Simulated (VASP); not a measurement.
VASP runs on Cr (distorted bcc cell, AFM order) share one base input (PBE GGA, plane waves, VASP's PBE PAW potentials (set 64)) and change the settings named in each case.

POSCAR:
```
Cr
2.8880030
  0.9750561201   0.0000000000   0.0000000000
  0.0000000000   0.9848081875   0.0000000000
  0.0000000000   0.0000000000   1.0000000000
Cr
2
Cart
  0.0000000000   0.0000000000   0.0000000000
  0.4958911164   0.4924040938   0.5000000000
```

**INCAR**
```
# general
SYSTEM  = Cr
PREC    = Accurate
ENCUT   = 400   # plane-wave cut-off (eV)
LREAL   = .False.   # projection in real space or not
LASPH   = .True.

# electronic loop
EDIFF   = 1E-6
NELM    = 100
ALGO    = Normal   # blocked Davidson
LMAXMIX = 4   # l cut-off of mixed one-centre charges

# smearing
ISMEAR  = 1   # Methfessel-Paxton
SIGMA   = 0.1   # width (eV)

# functional
GGA     = PE   # PBE

# spin
ISPIN   = 2   # spin-polarised
MAGMOM  = 1.5 -1.5

# ions
ISIF    = 2

# output
LWAVE   = .False.
LCHARG  = .False.
LORBIT  = 10
```

**KPOINTS**
```
Automatic mesh
0
Gamma
12 12 11
0 0 0
```

POTCAR, in this order: Cr_pv (PBE.64 set). Program: vasp_std.

```csv
change,E(σ→0) (eV/atom),pressure (GPa),largest force (eV/Å),−TS (eV)
base run,-9.5227,1.84,0.149,0.0003
"ISMEAR = 0, SIGMA = 0.3",-9.5199,1.01,0.144,-0.0458
"ISMEAR = 2, SIGMA = 0.5",-9.5214,1.93,0.150,0.0077
"ISMEAR = -1, SIGMA = 0.5",-9.4334,7.29,0.152,-2.0452
ISMEAR = -1,-9.5208,1.31,0.144,-0.0317
"ISMEAR = 0, SIGMA = 0.02",-9.5226,1.77,0.149,-0.0001
SIGMA = 0.05,-9.5226,1.77,0.149,-0.0001
"ISMEAR = -5, SIGMA removed",-9.5212,2.08,0.134,0.0000
"ISMEAR = -4, SIGMA removed",-9.5099,2.21,0.120,0.0000
```

Left out are runs that ran out of time, are held back, or changed the cell or the kind of run, fixed moments of cells without a moment, rows past the twelfth, gaps on odd meshes, pressures of charged cells and columns that move by less than the noise.

The cell is bcc Cr with AFM order, strained on purpose to an orthorhombic shape and with the second atom moved off the body centre along the first axis. It was not relaxed, so the forces come from this distortion. Every run started from AFM moments, and other orders were not tried. Wide smearing, above all of the Fermi kind (ISMEAR = -1), can weaken or quench these moments, so the rows with large SIGMA need not describe the same magnetic state as the base run.
